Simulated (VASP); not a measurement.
Computed with optB86b-vdW, VASP's PBE PAW potentials (set 64) (plane waves; VASP).

VASP ran on this input.

POSCAR:
```
Li2S
1
    0.0000000000     2.8965848126     2.8965848126
    2.8965848126     0.0000000000     2.8965848126
    2.8965848126     2.8965848126     0.0000000000
Li S
2 1
Direct
  0.2500000000   0.2500000000   0.2500000000
  0.7500000000   0.7500000000   0.7500000000
  0.0000000000   0.0000000000   0.0000000000
```

INCAR:
```
AGGAC  =  0.0
ALGO  =  Normal
EDIFF  =  1E-7
ENCUT  =  520
GGA  =  MK
ISIF  =  2
ISMEAR  =  0
LASPH  =  .TRUE.
LCHARG  =  .FALSE.
LREAL  =  .FALSE.
LUSE_VDW  =  .TRUE.
LWAVE  =  .FALSE.
NELM  =  100
PARAM1  =  0.1234
PARAM2  =  1.0
PREC  =  Accurate
SIGMA  =  0.05
SYSTEM  =  Li2S
```

**KPOINTS**
```
Automatic mesh
0
Gamma
7 7 7
0 0 0
```

POTCAR, in this order: Li_sv S (PBE.64 set). Program: vasp_std.

Output

OUTCAR:
```
 ion  position               nearest neighbor table
   1  0.250  0.250  0.250-   3 2.51   3 2.51   3 2.51   3 2.51
   2  0.750  0.750  0.750-   3 2.51   3 2.51   3 2.51   3 2.51
   3  0.000  0.000  0.000-   2 2.51   2 2.51   2 2.51   1 2.51   2 2.51   1 2.51   1 2.51   1 2.51
  LATTYP: Found a face centered cubic cell.
 ALAT       =     5.7931696252
 Subroutine PRICEL returns:
 Original cell was already a primitive cell.
 Subroutine GETGRP returns: Found 48 space group operations
The static configuration has the point symmetry O_h .
The dynamic configuration has the point symmetry O_h .
 Subroutine INISYM returns: Found 48 space group operations
 Subroutine IBZKPT returns following result:
 Found     20 irreducible k-points:

 Following reciprocal coordinates:
            Coordinates               Weight
  0.000000  0.000000  0.000000      1.000000
  0.142857  0.000000  0.000000      8.000000
  0.285714  0.000000  0.000000      8.000000
  0.428571  0.000000  0.000000      8.000000
  0.142857  0.142857  0.000000      6.000000
  0.285714  0.142857  0.000000     24.000000
  0.428571  0.142857  0.000000     24.000000
 -0.428571  0.142857  0.000000     24.000000
...
```

File OSZICAR:
```
       N       E                     dE             d eps       ncg     rms          rms(c)
DAV:   1     0.413551825586E+02    0.41355E+02   -0.56504E+03   400   0.115E+03
DAV:   2    -0.246999078644E+01   -0.43825E+02   -0.41925E+02   486   0.185E+02
DAV:   3    -0.888414378160E+01   -0.64142E+01   -0.63930E+01   712   0.581E+01
DAV:   4    -0.919039054655E+01   -0.30625E+00   -0.30606E+00   568   0.145E+01
DAV:   5    -0.919851952355E+01   -0.81290E-02   -0.81286E-02   638   0.206E+00    0.371E+00
DAV:   6    -0.887589581195E+01    0.32262E+00   -0.76088E-01   416   0.390E+00    0.283E+00
DAV:   7    -0.886461440161E+01    0.11281E-01   -0.20009E-01   550   0.224E+00    0.181E+00
DAV:   8    -0.887634578454E+01   -0.11731E-01   -0.37829E-02   516   0.142E+00    0.616E-01
DAV:   9    -0.887535739637E+01    0.98839E-03   -0.33959E-03   516   0.334E-01    0.214E-01
DAV:  10    -0.887593579747E+01   -0.57840E-03   -0.13309E-03   436   0.242E-01    0.127E-01
DAV:  11    -0.887593549676E+01    0.30072E-06   -0.78185E-05   600   0.765E-02    0.416E-02
DAV:  12    -0.887594179735E+01   -0.63006E-05   -0.12051E-05   454   0.282E-02    0.589E-03
DAV:  13    -0.887594139843E+01    0.39893E-06   -0.24128E-06   630   0.108E-02    0.815E-03
DAV:  14    -0.887594122709E+01    0.17133E-06   -0.28050E-07   450   0.527E-03    0.182E-03
DAV:  15    -0.887594128429E+01   -0.57201E-07   -0.50809E-08   274   0.251E-03
   1 F= -.88759413E+01 E0= -.88759413E+01  d E =-.337104E-20
```

**OUTCAR**
```
------------------------ aborting loop because EDIFF is reached ----------------------------------------
  FORCE on cell =-STRESS in cart. coord.  units (eV):
  Direction    XX          YY          ZZ          XY          YZ          ZX
  --------------------------------------------------------------------------------------
  Total       -0.6409650     -0.6409650     -0.6409650      0.0000000      0.0000000     -0.0000000
  in kB      -21.1278913    -21.1278913    -21.1278913      0.0000000      0.0000000     -0.0000000
  external PRESSURE =     -21.1278913 kB  Pullay stress =       0.0000000 kB
  volume of cell :       48.61
      direct lattice vectors                 reciprocal lattice vectors
     0.000000000  2.896584813  2.896584813    -0.172617076  0.172617076  0.172617076
     2.896584813  0.000000000  2.896584813     0.172617076 -0.172617076  0.172617076
     2.896584813  2.896584813  0.000000000     0.172617076  0.172617076 -0.172617076
 POSITION                                       TOTAL-FORCE (eV/Angst)
 -----------------------------------------------------------------------------------
      1.44829      1.44829      1.44829         0.000000      0.000000      0.000000
      4.34488      4.34488      4.34488        -0.000000     -0.000000     -0.000000
      0.00000      0.00000      0.00000        -0.000000      0.000000      0.000000
 -----------------------------------------------------------------------------------
    total drift:                                0.000000     -0.000000      0.000000
  FREE ENERGIE OF THE ION-ELECTRON SYSTEM (eV)
  ---------------------------------------------------
  free  energy   TOTEN  =        -8.8759412843 eV

  energy  without entropy=       -8.8759412843  energy(sigma->0) =       -8.87594128
```
(Selected blocks of OUTCAR.)

**OUTCAR**
```
 val. band max:        1.1441766427   @ k =   0.0000   0.0000   0.0000

 cond. band min:       4.6984368945   @ k =   0.4286   0.4286   0.0000


 Fermi energy:         1.4557513160

 k-point     1 :       0.0000    0.0000    0.0000
  band No.  band energies     occupation
      1     -43.0818      2.00000
      2     -43.0466      2.00000
      3      -9.7269      2.00000
      4       1.1442      2.00000
      5       1.1442      2.00000
      6       1.1442      2.00000
      7       5.1943      0.00000
      8       7.3843      0.00000
      9       7.3843      0.00000
     10       7.3843      0.00000

 k-point     2 :       0.1429    0.0000    0.0000
  band No.  band energies     occupation
      1     -43.0798      2.00000
      2     -43.0481      2.00000
      3      -9.6595      2.00000
      4       0.4421      2.00000
      5       1.0418      2.00000
      6       1.0418      2.00000
      7       5.7263      0.00000
      8       7.6631      0.00000
      9       7.6631      0.00000
     10       7.7814      0.00000

 k-point     3 :       0.2857    0.0000    0.0000
  band No.  band energies     occupation
      1     -43.0747      2.00000
      2     -43.0528      2.00000
      3      -9.4970      2.00000
      4      -0.7181      2.00000
      5       0.8380      2.00000
      6       0.8380      2.00000
      7       6.4920      0.00000
      8       7.9213      0.00000
      9       7.9213      0.00000
     10       8.6481      0.00000

 k-point     4 :       0.4286    0.0000    0.0000
  band No.  band energies     occupation
      1     -43.0674      2.00000
      2     -43.0596      2.00000
      3      -9.3536      2.00000
      4      -1.4641      2.00000
      5       0.6951      2.00000
      6       0.6951      2.00000
      7       6.9917      0.00000
      8       7.7445      0.00000
      9       7.7446      0.00000
     10       9.2454      0.00000

 k-point     5 :       0.1429    0.1429    0.0000
...
```

The compound is Li2S in the antifluorite structure. This cell is one point of a volume scan, at 1.06 of the reference volume.
